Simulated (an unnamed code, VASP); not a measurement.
# GeCl2: VASP beside the unnamed code

Aim: how closely do two programs agree when they are given the same cell, functional and k mesh? The cell is generated by rule, not measured, and may not be a known phase. Of the first pair: The cell is taken from a series of runs on this material, whose earlier steps may have relaxed, scaled, displaced or heated it; both programs get it as it stands.

Main program and level: unnamed code; plane waves, with VASP 6.6.1 beside it; PBEsol.

**1. The starting structure**

The structure is orthorhombic, space group Pmmn (No. 59). Conventional cell: a = 4.354 Å, b = 6.634 Å, c = 5.611 Å, α = 90.00°, β = 90.00°, γ = 90.00°. Ge has 6 Cl at 2.43 to 2.87 Å nearest. Nearest to Cl lie 3 Ge at 2.43 to 2.87 Å. Farther neighbours and most contacts between anions are not listed.

Coordinates:

```cif
data_structure
_symmetry_space_group_name_H-M 'P 1'
_symmetry_Int_Tables_number 1
_cell_length_a 4.3541
_cell_length_b 6.6336
_cell_length_c 5.6109
_cell_angle_alpha 90.000
_cell_angle_beta 90.000
_cell_angle_gamma 90.000
_cell_volume 162.06
loop_
_atom_site_label
_atom_site_type_symbol
_atom_site_fract_x
_atom_site_fract_y
_atom_site_fract_z
_atom_site_occupancy
Ge1 Ge 0.50000 0.50000 0.09035 1
Ge2 Ge 0.00000 0.00000 0.90965 1
Cl3 Cl 0.50000 0.25461 0.76858 1
Cl4 Cl 0.00000 0.75461 0.23142 1
Cl5 Cl 0.50000 0.74539 0.76858 1
Cl6 Cl 0.00000 0.24539 0.23142 1
```

**2. VASP: relaxation of cell and atoms, PBEsol, pair 1**

The relaxed volume is the usual yardstick between codes: in a stiff, nearly cubic crystal its relative difference is about their pressure difference at one cell divided by the bulk modulus.

Lines of VASP's logs that name or quote its potential files are left out.

Contents of INCAR:

```
SYSTEM = GeCl2
PREC = Accurate
ENCUT = 500
EDIFF = 1E-07
NELM = 120
ISMEAR = 0
SIGMA = 0.01
LREAL = .FALSE.
ALGO = Normal
GGA = PS
NBANDS = 34
LORBIT = 11
LWAVE = .FALSE.
LCHARG = .FALSE.
ISIF = 3
IBRION = 2
NSW = 80
EDIFFG = -0.005
LASPH = .TRUE.
GGA_COMPAT = .FALSE.
NELMIN = 4
EFERMI = MIDGAP
KPAR = 2
```

Contents of POSCAR:

```
GeCl2
1.0
    4.3540920000      0.0000000000      0.0000000000
    0.0000000000      6.6335560000      0.0000000000
    0.0000000000      0.0000000000      5.6108570000
Ge Cl
2 4
Direct
    0.5000000000      0.5000000000      0.0903473391
    0.0000000000      0.0000000000      0.9096526609
    0.5000000000      0.2546059760      0.7685834802
    0.0000000000      0.7546059760      0.2314165198
    0.5000000000      0.7453940240      0.7685834802
    0.0000000000      0.2453940240      0.2314165198
```

Contents of KPOINTS:

```
Automatic mesh
0
Gamma
6 4 4
0 0 0
```

The projector-augmented-wave data sets are Ge_d and Cl (PBE family, release 64).

The run is started by

```
$ mpirun -np 2 vasp_std
```

Numbers of over 12 decimals in the logs are rounded to 6 here.

What it wrote:

```text
[banner, memory and clock lines left out]
running    2 mpi-ranks, on    1 nodes
 distrk:  each k-point on    1 cores,    2 groups
 distr:  one band on    1 cores,    1 groups

 POSCAR found type information on POSCAR GeCl
 POSCAR found :  2 types and       6 ions
|                                                                             |
|               ----> ADVICE to this user running VASP <----                  |
|                                                                             |
|     You enforced a specific xc type in the INCAR file but a different       |
|     [... a line on the potential file left out ...]
|     I HOPE YOU KNOW WHAT YOU ARE DOING!                                     |
|                                                                             |

 LDA part: xc-table for (Slater+PW92), standard interpolation
 POSCAR, INCAR and KPOINTS ok, starting setup
 FFT: planning ... GRIDC
 FFT: planning ... GRID_SOFT
 FFT: planning ... GRID
 WAVECAR not read
 entering main loop
       N       E                     dE             d eps       ncg     rms          rms(c)
DAV:   1     0.586363467200E+03    0.58636E+03   -0.24599E+04  3028   0.281E+03
DAV:   2     0.850953117191E+02   -0.50127E+03   -0.48637E+03  2712   0.724E+02
DAV:   3    -0.164145089763E+02   -0.10151E+03   -0.99098E+02  3040   0.194E+02
DAV:   4    -0.225545845122E+02   -0.61401E+01   -0.61010E+01  2750   0.584E+01
DAV:   5    -0.227618294556E+02   -0.20724E+00   -0.20701E+00  3072   0.106E+01    0.883E+00
DAV:   6    -0.220344281733E+02    0.72740E+00   -0.13260E+00  3374   0.864E+00    0.557E+00
DAV:   7    -0.220066996774E+02    0.27728E-01   -0.39969E-01  3102   0.317E+00    0.213E+00
DAV:   8    -0.220088796862E+02   -0.21800E-02   -0.57878E-02  3112   0.209E+00    0.221E-01
DAV:   9    -0.220088312108E+02    0.48475E-04   -0.59165E-03  3330   0.689E-01    0.117E-01
DAV:  10    -0.220091475260E+02   -0.31632E-03   -0.75201E-04  3058   0.141E-01    0.629E-02
DAV:  11    -0.220093135372E+02   -0.16601E-03   -0.17882E-04  2902   0.714E-02    0.196E-02
DAV:  12    -0.220093246070E+02   -0.11070E-04   -0.22152E-05  3210   0.248E-02    0.880E-03
DAV:  13    -0.220093321136E+02   -0.75066E-05   -0.92705E-06  2560   0.178E-02    0.346E-03
DAV:  14    -0.220093323935E+02   -0.27998E-06   -0.12658E-06  2698   0.553E-03    0.143E-03
DAV:  15    -0.220093324960E+02   -0.10245E-06   -0.25256E-07  2042   0.229E-03    0.770E-04
DAV:  16    -0.220093324876E+02    0.84119E-08   -0.21483E-08  1720   0.864E-04
   1 F= -.22009332E+02 E0= -.22009332E+02  d E =-.220093E+02
[...]
2 F= -.22009376E+02 E0= -.22009376E+02  d E =-.437873E-04
[...]
3 F= -.22009376E+02 E0= -.22009376E+02  d E =-.438057E-04
[...]
4 F= -.22009376E+02 E0= -.22009376E+02  d E =-.439649E-04
[...]
5 F= -.22009396E+02 E0= -.22009396E+02  d E =-.191273E-04
 ZBRENT: can't locate minimum, use default step
 trial-energy change:   -0.000019  1 .order   -0.000020   -0.000021   -0.000018
 step:   4.0160(harm=  6.2527)  dis= 0.00194  next Energy=   -22.009443 (dE=-0.664E-04)
 bond charge predicted
       N       E                     dE             d eps       ncg     rms          rms(c)
DAV:   1    -0.220096542125E+02   -0.25870E-03   -0.24078E-02  2488   0.104E+00    0.123E-01
DAV:   2    -0.220095117078E+02    0.14250E-03   -0.17541E-03  2666   0.327E-01    0.520E-02
DAV:   3    -0.220094543698E+02    0.57338E-04   -0.11828E-04  3038   0.860E-02    0.287E-02
DAV:   4    -0.220094409272E+02    0.13443E-04   -0.23659E-05  3508   0.339E-02    0.141E-02
DAV:   5    -0.220094407473E+02    0.17996E-06   -0.35786E-06  2830   0.118E-02    0.289E-03
DAV:   6    -0.220094409275E+02   -0.18024E-06   -0.23624E-07  1724   0.333E-03    0.170E-03
DAV:   7    -0.220094411174E+02   -0.18987E-06   -0.60574E-08  1264   0.237E-03    0.310E-04
DAV:   8    -0.220094411674E+02   -0.49993E-07   -0.18427E-08  1224   0.141E-03
   6 F= -.22009441E+02 E0= -.22009441E+02  d E =-.647149E-04
 curvature:  -2.91 expect dE=-0.326E-04 dE for cont linesearch -0.191E-04
 trial: gam=-0.01720 g(F)=  0.456E-05 g(S)=  0.668E-05 ort = 0.126E-04 (trialstep = 0.161E+01)
 search vector abs. value=  0.108E-04
 reached required accuracy - stopping structural energy minimisation
```

Parts of OUTCAR (step 2):

```text
ion  position               nearest neighbor table
   1  0.500  0.500  0.090-   3 2.43   5 2.43
   2  0.000  0.000  0.910-   4 2.43   6 2.43
   3  0.500  0.255  0.769-   1 2.43
   4  0.000  0.755  0.231-   2 2.43
   5  0.500  0.745  0.769-   1 2.43
   6  0.000  0.245  0.231-   2 2.43

  LATTYP: Found a simple orthorhombic cell.
 ALAT       =     4.3540920000
 B/A-ratio  =     1.2886399736
 C/A-ratio  =     1.5235222407

 Subroutine GETGRP returns: Found  8 space group operations
 (whereof  4 operations were pure point group operations)

The static configuration has the point symmetry C_2v.
 The point group associated with its full space group is D_2h.

 Found     36 irreducible k-points:

   k-points           NKPTS =     36   k-points in BZ     NKDIM =     36   number of bands    NBANDS=     34

   dimension x,y,z NGX =    32 NGY =   48 NGZ =   42
   dimension x,y,z NGXF=    64 NGYF=   96 NGZF=   84

   ENCUT  =  500.0 eV  36.75 Ry    6.06 a.u.   7.94 12.09 10.23*2*pi/ulx,y,z

   NELECT =      56.0000    total number of electrons

 k-points in reciprocal lattice and weights: Automatic mesh
   0.00000000  0.00000000  0.00000000       0.010
   0.16666667  0.00000000  0.00000000       0.021
   0.33333333  0.00000000  0.00000000       0.021
   0.50000000  0.00000000  0.00000000       0.010
   0.00000000  0.25000000  0.00000000       0.021
   0.16666667  0.25000000  0.00000000       0.042
   0.33333333  0.25000000  0.00000000       0.042
   0.50000000  0.25000000  0.00000000       0.021
   0.00000000  0.50000000  0.00000000       0.010
[...]
0.33333333  0.50000000  0.50000000       0.021
   0.50000000  0.50000000  0.50000000       0.010

 average (electrostatic) potential at core
       1 -77.3642       2 -77.3642       3 -93.6997       4 -93.6997       5 -93.6997
       6 -93.6997

 E-fermi :   2.1270

 k-point     1 :       0.0000    0.0000    0.0000
  band No.  band energies     occupation
    ...
     24      -0.8306      2.00000
     25      -0.2880      2.00000
     26       0.0822      2.00000
     27       0.1003      2.00000
     28       0.1299      2.00000
     29       3.5137      0.00000
     30       3.8715      0.00000
     31       4.8032      0.00000
     32       4.9820      0.00000
     33       5.4829      0.00000
    ...

 k-point     2 :       0.1667    0.0000    0.0000
  band No.  band energies     occupation
    ...
     24      -0.5266      2.00000
     25      -0.1627      2.00000
     26       0.0240      2.00000
     27       0.0875      2.00000
     28       0.2432      2.00000
     29       3.4644      0.00000
     30       4.0714      0.00000
     31       5.1521      0.00000
     32       5.3671      0.00000
     33       5.3908      0.00000
    ...

 k-point     3 :       0.3333    0.0000    0.0000
  band No.  band energies     occupation
    ...
     24      -0.8435      2.00000
     25      -0.0911      2.00000
     26       0.0220      2.00000
     27       0.1741      2.00000
     28       0.4166      2.00000
     29       3.7515      0.00000
     30       4.5326      0.00000
     31       5.1664      0.00000
     32       5.8649      0.00000
     33       5.9871      0.00000
    ...

  Total       -0.0141625      0.0166750     -0.0187646      0.0000000      0.0000000      0.0000000
  in kB       -0.1403609      0.1652623     -0.1859720      0.0000000      0.0000000      0.0000000
  external PRESSURE =      -0.0536902 kB  Pullay stress =       0.0000000 kB

  energy-cutoff  :      500.00
  volume of cell :      161.66
      direct lattice vectors                 reciprocal lattice vectors
     4.349638575  0.000000000  0.000000000     0.229904159  0.000000000  0.000000000
     0.000000000  6.628871201  0.000000000     0.000000000  0.150855247  0.000000000
     0.000000000  0.000000000  5.606735751     0.000000000  0.000000000  0.178356899

 POSITION                                       TOTAL-FORCE (eV/Angst)
 -----------------------------------------------------------------------------------
      2.17482      3.31444      0.50676         0.000000      0.000000      0.001003
      0.00000      0.00000      5.09997         0.000000      0.000000     -0.001003
      2.17482      1.68824      4.30717         0.000000      0.000841     -0.004732
      0.00000      5.00268      1.29957         0.000000      0.000841      0.004732
      2.17482      4.94063      4.30717         0.000000     -0.000841     -0.004732
      0.00000      1.62619      1.29957         0.000000     -0.000841      0.004732
 -----------------------------------------------------------------------------------
    total drift:                                0.000000     -0.000000      0.000000

  FREE ENERGIE OF THE ION-ELECTRON SYSTEM (eV)
  ---------------------------------------------------
  free  energy   TOTEN  =       -22.0094411674 eV

  energy  without entropy=      -22.0094411674  energy(sigma->0) =      -22.00944117

 reached required accuracy - stopping structural energy minimisation

 total charge
# of ion       s       p       d       tot
------------------------------------------
    1        1.405   0.566  10.031  12.002
    2        1.405   0.566  10.031  12.002
    3        1.599   3.466   0.000   5.065
    4        1.599   3.466   0.000   5.065
    5        1.599   3.466   0.000   5.065
    6        1.599   3.466   0.000   5.065
--------------------------------------------------
tot          9.205  14.995  20.063  44.263

[... 3 further parts left out ...]
```

CONTCAR:

```
GeCl2
   1.00000000000000
     4.3496385745195463    0.0000000000000000    0.0000000000000000
     0.0000000000000000    6.6288712013447029    0.0000000000000000
     0.0000000000000000    0.0000000000000000    5.6067357508515396
  Ge              Cl
     2     4
Direct
     0.5000000000000000    0.5000000000000000    0.0903842904908183
     0.0000000000000000    0.0000000000000000    0.9096157095091817
     0.5000000000000000    0.2546802549471920    0.7682126131899527
     0.0000000000000000    0.7546802549471922    0.2317873868100472
     0.5000000000000000    0.7453197450528078    0.7682126131899527
     0.0000000000000000    0.2453197450528079    0.2317873868100472
```

The run keeps the 8 symmetry operations of its start, so it cannot find a distortion of lower symmetry.

(Continued in part 2 of 3.)

[Lines on the potential files, build, host, timing and source positions are cut from VASP's logs without a mark.]

[Logs are printed without paths, hosts, clocks, repeated set-up lines and the standing remarks that a program may print on its own settings, such as how far it seeks lower states.]

[Hosts, paths, dates, database ids (printed as entryN), source tags and the programs' standing remarks are cut or masked in the printed files.]

[VASP runs that did not converge can be left out without a line of their own.]
